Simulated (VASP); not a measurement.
CuP, 2 atoms in the cell. The typed cell holds 2 atoms: a = 3.427 Å, b = 3.427 Å, c = 3.427 Å, α = 60.00°, β = 60.00°, γ = 60.00°. The cell was built by a generator and needn't be a form met in nature. The cell isn't the ideal one: atoms moved at random, drawn with an rms of 0.05 Å.

| Property | Result |
| --- | --- |
| Program | VASP 6.6.1 |
| Task | single point |
| Functional | PBE |
| Potentials or basis | VASP PAW PBE potentials, release 64 (Cu, P) |
| Cutoff | 520 eV |
| k mesh | 9 × 9 × 9 |
| Occupations | fermi-dirac, width 0.05 eV |
| Spin | no spin polarisation |
| Further INCAR settings | ALGO = Normal; EDIFF = 1e-07; NBANDS = 15 |

Potentials or basis: VASP PAW PBE potentials, release 64 (Cu, P).

The run is started by

```bash
$ cat potpaw_PBE.64/Cu/POTCAR potpaw_PBE.64/P/POTCAR > POTCAR
$ mpirun -np 1 vasp_std > vasp.out
```

Hardware: 1 thread of Intel(R) Xeon(R) 6975P-C (Granite Rapids), on a shared host.

Q: Estimate the wall time of this run.

A: Run time: 94 s on 1 thread of Intel(R) Xeon(R) 6975P-C (Granite Rapids), on a shared host, peak memory 0.28 GiB. Counts: scf iterations 16, k points 365.
